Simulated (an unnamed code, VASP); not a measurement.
Zr2CO2: VASP beside the unnamed code

File INCAR:

```
SYSTEM = Zr2CO2
ALGO = Fast ; DIPOL = 0.5 0.5 0.617
EDIFF = 1E-7 ; ENCUT = 520
GGA = PS ; IDIPOL = 3
ISIF = 2 ; ISMEAR = 0
LASPH = .True. ; LCHARG = .False.
LDIPOL = .True. ; LREAL = .False.
LWAVE = .False. ; NBANDS = 28
NELM = 100 ; PREC = Accurate
SIGMA = 0.04
```

KPOINTS

```
k-points
0
Gamma
  12 12 1
  0 0 0
```

File POSCAR:

```
Zr2CO2
1.0
    3.2341236235      0.0000000000      0.0000000000
   -1.6170618117      2.8008332169      0.0000000000
    0.0000000000      0.0000000000     25.9200000000
O Zr C
2 2 1
Direct
    0.0000000000      0.0000000000      0.5265353359
    0.3333333333      0.6666666667      0.7075373094
    0.3333333333      0.6666666667      0.5627264024
    0.0000000000      0.0000000000      0.6712512580
    0.6666666667      0.3333333333      0.6169938647
```

Input for the unnamed code:

```yaml
crystal:
  lattice:
    - [3.2341236235, 0.0, 0.0]
    - [-1.6170618117, 2.8008332169, 0.0]
    - [0.0, 0.0, 25.92]
  atoms:
    - { symbol: O, position: [0.0, 0.0, 0.5265353359] }
    - { symbol: Zr, position: [0.3333333333, 0.6666666667, 0.5627264024] }
    - { symbol: C, position: [0.6666666667, 0.3333333333, 0.6169938647] }
    - { symbol: Zr, position: [0.0, 0.0, 0.671251258] }
    - { symbol: O, position: [0.3333333333, 0.6666666667, 0.7075373094] }
basis:
  ecutwfc: 420
kpoints:
  mp_grid: { grid: [12, 12, 1] }
hamiltonian:
  xc: pbesol
  pseudopotentials: { kind: paw, paw: { folder: soft_1 } }
scf:
  occupations: { method: gaussian, width: 0.04 }
  n_extra_bands: 7
  max_iter: 160
output:
  forces: true
  eigenvalues: true
  write_density: true
  write_potential: true
  elf: true
  volumetric_format: npy
efield:
  axis: 3
  dipole_correction: true
```

Alike in both runs: task single point; functional PBEsol; k mesh 12 × 12 × 1; occupations gaussian, width 0.04 eV; no spin polarisation.

|  | VASP | unnamed code |
| --- | --- | --- |
| version | VASP 6.6.1 | unnamed code |
| potentials or method | VASP PAW PBE potentials, release 64 (O, Zr_sv, C) | scalar-relativistic, plane waves, PAW |
| plane-wave cutoff (eV) | 520 | 420 |
| valence electrons in the cell | 40 | 40 |

```tsv
	VASP	unnamed code	unnamed code less VASP
gap on the k mesh at the Fermi level (eV)	0.77	0.77	+0.001
least direct gap on the mesh (eV)	1.74	1.75	+0.002
rms of the force components (eV/Å)	0.078	0.075	-0.0033
```

With one functional, cell and mesh, what is left measures potentials, basis and numerics. The unnamed code warned: «pseudo_functional_mismatch».

Caveats: the PAW data sets were made with another functional, which shifts forces and pressure a little (VASP). Expect the measured gap to be larger: semilocal functionals such as PBEsol lack the derivative discontinuity.

Run times:

- unnamed code: 12 s of wall time on 2 threads of an Intel Xeon Platinum 8259CL (Skylake/Cascade Lake), started by `dft run input.yaml --threads 2 --pin off --max-ram 5120MiB --backend cpu --events-out ev --progress --plain --runs-dir out`.

Each time is that of a single run on a shared host, so it is rough. A time includes anything else that the run computed. The unnamed code was a development build.
